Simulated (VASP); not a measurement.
Given:

```yaml
crystal:
  lattice:
    - [2.74880, 1.58702, 4.56064]
    - [-2.74880, 1.58702, 4.56064]
    - [0.00000, -3.17404, 4.56064]
  atoms:
    - { symbol: Fe, position: [0.22334, 0.22334, 0.22334] }
    - { symbol: Fe, position: [0.72334, 0.72334, 0.72334] }
    - { symbol: Bi, position: [0.49893, 0.49893, 0.49893] }
    - { symbol: Bi, position: [0.99893, 0.99893, 0.99893] }
    - { symbol: O, position: [0.03615, 0.88483, 0.43368] }
    - { symbol: O, position: [0.43368, 0.03615, 0.88483] }
    - { symbol: O, position: [0.88483, 0.43368, 0.03615] }
    - { symbol: O, position: [0.93368, 0.38483, 0.53615] }
    - { symbol: O, position: [0.38483, 0.53615, 0.93368] }
    - { symbol: O, position: [0.53615, 0.93368, 0.38483] }
```

Method: LDA (Ceperley-Alder, Perdew-Zunger) + U (Dudarev), VASP's LDA PAW potentials (set 64) (plane waves; VASP). Numerical set-up: 400 eV cut-off, 3×3×3 Γ-centred mesh, Fermi-Dirac smearing of 0.020 eV, potentials Fe Bi_d O, U − J: Fe 5.30 eV.

At this cut-off the stress carries a Pulay error, which pulls relaxed volumes low. The run has a spin-polarised start. It ended ferromagnetic (10 μB per cell), whereas real BiFeO3 is antiferromagnetic. Other spin orders were not tried in this run.

Give the stress tensor in GPa (positive for a compressed cell).

```
-3.12   0.00   0.00
 0.00  -3.12   0.00
 0.00   0.00  -3.38
```
The pressure is its mean diagonal, -3.21 GPa.

The structure comes from a computed database's FeBiO3 entry; how it stands against other phases isn't given here. The cell was not relaxed at this level. The k-mesh is coarse (spacing up to 0.47 per Å, 2π included), so the numbers may not be converged in it.
